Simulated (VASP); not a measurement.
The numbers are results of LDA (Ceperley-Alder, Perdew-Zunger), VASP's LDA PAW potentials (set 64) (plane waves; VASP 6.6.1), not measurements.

The input files of a VASP run:

POSCAR:
```
AgCl
1.0
  0.0000000000   2.4757249584   2.4757249584
  2.4757249584   0.0000000000   2.4757249584
  2.4757249584   2.4757249584   0.0000000000
Ag Cl
1 1
Cart
  0.0000000000   0.0000000000   0.0000000000
  2.4757249584   2.4757249584   2.4757249584
```

**KPOINTS**
```
Automatic mesh
0
Gamma
9 9 9
0 0 0
```

### INCAR
```
SYSTEM=AgCl
PREC=Accurate; ENCUT=500; LREAL=.FALSE.
LASPH=.TRUE.
EDIFF=1E-6; NELM=100; ALGO=Normal
LMAXMIX=4
ISMEAR=0; SIGMA=0.05
IBRION=2; NSW=40; ISIF=3
EDIFFG=-0.02; PSTRESS=450
LWAVE=.FALSE.; LCHARG=.FALSE.
```

POTCAR, in this order: Ag Cl (LDA.64 set). Program: vasp_std.

The resulting files:

**OUTCAR**
```
 ion  position               nearest neighbor table
   1  0.000  0.000  0.000-   2 2.48   2 2.48   2 2.48   2 2.48   2 2.48   2 2.48
   2  0.500  0.500  0.500-   1 2.48   1 2.48   1 2.48   1 2.48   1 2.48   1 2.48
  LATTYP: Found a face centered cubic cell.
 ALAT       =     4.9514499168
 Subroutine PRICEL returns:
 Original cell was already a primitive cell.
 Subroutine GETGRP returns: Found 48 space group operations
The static configuration has the point symmetry O_h .
The dynamic configuration has the point symmetry O_h .
 Subroutine INISYM returns: Found 48 space group operations
 Subroutine IBZKPT returns following result:
 Found     35 irreducible k-points:

 Following reciprocal coordinates:
            Coordinates               Weight
  0.000000  0.000000  0.000000      1.000000
  0.111111  0.000000  0.000000      8.000000
  0.222222  0.000000  0.000000      8.000000
  0.333333  0.000000  0.000000      8.000000
  0.444444  0.000000  0.000000      8.000000
  0.111111  0.111111  0.000000      6.000000
  0.222222  0.111111  0.000000     24.000000
  0.333333  0.111111  0.000000     24.000000
  0.444444  0.111111  0.000000     24.000000
...
```

### OSZICAR
```
       N       E                     dE             d eps       ncg     rms          rms(c)
DAV:   1     0.103759882069E+03    0.10376E+03   -0.90016E+03   918   0.125E+03
DAV:   2    -0.285419099157E+01   -0.10661E+03   -0.10008E+03  1085   0.272E+02
DAV:   3    -0.636898322853E+01   -0.35148E+01   -0.35067E+01  1035   0.530E+01
DAV:   4    -0.639163567236E+01   -0.22652E-01   -0.22649E-01  1085   0.486E+00
DAV:   5    -0.639189363306E+01   -0.25796E-03   -0.25796E-03  1065   0.503E-01    0.170E+01
DAV:   6    -0.621255633992E+01    0.17934E+00   -0.37893E-01   990   0.955E+00    0.108E+01
DAV:   7    -0.619934930643E+01    0.13207E-01   -0.10991E-01   940   0.280E+00    0.255E+00
DAV:   8    -0.619655787524E+01    0.27914E-02   -0.45651E-03   970   0.778E-01    0.344E-01
DAV:   9    -0.619633148587E+01    0.22639E-03   -0.15668E-03   980   0.361E-01    0.622E-02
DAV:  10    -0.619633290122E+01   -0.14154E-05   -0.13897E-05  1070   0.443E-02    0.224E-02
DAV:  11    -0.619633302973E+01   -0.12851E-06   -0.70189E-07   590   0.118E-02
   1 F= 0.23275820E+01 E0= 0.23275820E+01  d E =0.232758E+01
       N       E                     dE             d eps       ncg     rms          rms(c)
DAV:   1    -0.123133893539E+02   -0.61171E+01   -0.13383E+02   930   0.132E+02    0.331E+01
DAV:   2    -0.465763455918E+01    0.76558E+01   -0.30115E+01   915   0.660E+01    0.956E+00
DAV:   3    -0.415448046169E+01    0.50315E+00   -0.10119E+00   955   0.143E+01    0.483E+00
DAV:   4    -0.408358723429E+01    0.70893E-01   -0.34709E-01  1000   0.459E+00    0.228E+00
DAV:   5    -0.407907203472E+01    0.45152E-02   -0.95851E-03  1060   0.132E+00    0.118E+00
DAV:   6    -0.407867369017E+01    0.39834E-03   -0.52752E-03  1040   0.623E-01    0.744E-02
DAV:   7    -0.407867064980E+01    0.30404E-05   -0.53213E-05  1060   0.667E-02    0.528E-02
DAV:   8    -0.407867595766E+01   -0.53079E-05   -0.37275E-06  1030   0.184E-02    0.120E-02
DAV:   9    -0.407867596281E+01   -0.51450E-08   -0.61794E-07   500   0.120E-02
   2 F= 0.28085553E+01 E0= 0.28085553E+01  d E =0.480973E+00
       N       E                     dE             d eps       ncg     rms          rms(c)
DAV:   1    -0.928729243030E+01   -0.52086E+01   -0.67293E+01   920   0.990E+01    0.147E+01
DAV:   2    -0.614111622173E+01    0.31462E+01   -0.68941E+00   935   0.405E+01    0.967E+00
DAV:   3    -0.582547240093E+01    0.31564E+00   -0.75404E-01   990   0.969E+00    0.611E+00
DAV:   4    -0.578874643214E+01    0.36726E-01   -0.64620E-02   980   0.273E+00    0.144E+00
DAV:   5    -0.578626859508E+01    0.24778E-02   -0.48736E-03  1060   0.976E-01    0.982E-01
DAV:   6    -0.578494052472E+01    0.13281E-02   -0.43845E-03   955   0.106E+00    0.143E-01
DAV:   7    -0.578490779691E+01    0.32728E-04   -0.67282E-04   990   0.270E-01    0.812E-02
DAV:   8    -0.578491059713E+01   -0.28002E-05   -0.22035E-05  1015   0.462E-02    0.503E-02
DAV:   9    -0.578491189876E+01   -0.13016E-05   -0.85309E-06   945   0.256E-02    0.221E-02
DAV:  10    -0.578491194315E+01   -0.44398E-07   -0.47864E-07   480   0.680E-03
   3 F= 0.22343697E+01 E0= 0.22343697E+01  d E =-.932123E-01
       N       E                     dE             d eps       ncg     rms          rms(c)
DAV:   1    -0.576281766637E+01    0.22094E-01   -0.26273E-02   915   0.191E+00    0.300E-01
DAV:   2    -0.576147135600E+01    0.13463E-02   -0.35685E-03   915   0.821E-01    0.142E-01
DAV:   3    -0.576136650125E+01    0.10485E-03   -0.22105E-04   965   0.125E-01    0.812E-02
DAV:   4    -0.576135515500E+01    0.11346E-04   -0.20372E-05   998   0.354E-02    0.242E-02
DAV:   5    -0.576135436121E+01    0.79379E-06   -0.16462E-06   782   0.241E-02
   4 F= 0.22341071E+01 E0= 0.22341071E+01  d E =-.934749E-01
```

File OUTCAR:
```
------------------------ aborting loop because EDIFF is reached ----------------------------------------
  FORCE on cell =-STRESS in cart. coord.  units (eV):
  Direction    XX          YY          ZZ          XY          YZ          ZX
  --------------------------------------------------------------------------------------
  Total        7.9853762      7.9853762      7.9853762      0.0000000      0.0000000      0.0000000
  in kB      449.4323818    449.4323818    449.4323818      0.0000000      0.0000000      0.0000000
  external PRESSURE =      -0.5676182 kB  Pullay stress =     450.0000000 kB
  volume of cell :       28.47
      direct lattice vectors                 reciprocal lattice vectors
     0.000000000  2.423467517  2.423467517    -0.206315949  0.206315949  0.206315949
     2.423467517  0.000000000  2.423467517     0.206315949 -0.206315949  0.206315949
     2.423467517  2.423467517  0.000000000     0.206315949  0.206315949 -0.206315949
  FREE ENERGIE OF THE ION-ELECTRON SYSTEM (eV)
  ---------------------------------------------------
  free  energy   TOTEN  =        -5.7613543612 eV

  energy  without entropy=       -5.7613543612  energy(sigma->0) =       -5.76135436
  enthalpy is  TOTEN    =         2.2341071304 eV   P V=        7.9954614916

 reached required accuracy - stopping structural energy minimisation
```
(Selected blocks of OUTCAR.)

CONTCAR:
```
AgCl
   1.00000000000000
     0.0000000000000000    2.4234675166767596    2.4234675166767596
     2.4234675166767596    0.0000000000000000    2.4234675166767596
     2.4234675166767596    2.4234675166767596    0.0000000000000000
  Ag              Cl
     1     1
Direct
     0.0000000000000000    0.0000000000000000    1.0000000000000000
     0.5000000000000000    0.5000000000000000    0.5000000000000000
```

**OUTCAR**
```
 val. band max:        9.9835700672   @ k =   0.4444   0.0000   0.0000

 cond. band min:      11.1608694217   @ k =   0.0000   0.0000   0.0000


 Fermi energy:        10.2535709159

 k-point     1 :       0.0000    0.0000    0.0000
  band No.  band energies     occupation
      1      -8.5599      2.00000
      2       5.0215      2.00000
      3       5.0215      2.00000
      4       5.0215      2.00000
      5       5.1144      2.00000
      6       5.1144      2.00000
      7       5.8129      2.00000
      8       5.8129      2.00000
      9       5.8129      2.00000
     10      11.1609      0.00000
     11      20.6295      0.00000
     12      20.6295      0.00000
     13      20.6295      0.00000

 k-point     2 :       0.1111    0.0000    0.0000
  band No.  band energies     occupation
      1      -8.4306      2.00000
      2       4.2699      2.00000
      3       4.2699      2.00000
      4       4.2944      2.00000
      5       5.1336      2.00000
      6       5.1336      2.00000
      7       5.8720      2.00000
      8       6.7901      2.00000
      9       6.7901      2.00000
     10      11.9282      0.00000
     11      19.0151      0.00000
     12      20.3980      0.00000
     13      20.3980      0.00000

 k-point     3 :       0.2222    0.0000    0.0000
  band No.  band energies     occupation
      1      -8.0771      2.00000
      2       2.8476      2.00000
      3       3.3824      2.00000
      4       3.3824      2.00000
      5       5.4012      2.00000
      6       5.4012      2.00000
      7       6.0608      2.00000
      8       8.0737      2.00000
      9       8.0737      2.00000
     10      13.2266      0.00000
     11      17.6302      0.00000
     12      19.1947      0.00000
     13      19.1947      0.00000

 k-point     4 :       0.3333    0.0000    0.0000
  band No.  band energies     occupation
      1      -7.6163      2.00000
      2       1.4876      2.00000
      3       2.7559      2.00000
...
```

Energy and stress use the plane-wave basis of the starting cell.

The compound is AgCl in the rock salt structure. This run relaxes it under an external pressure of 45 GPa. Symmetry was kept, so distortions that lower it aren't found. Real AgCl leaves the rock salt structure at far lower pressure, so this compressed cell is hypothetical.
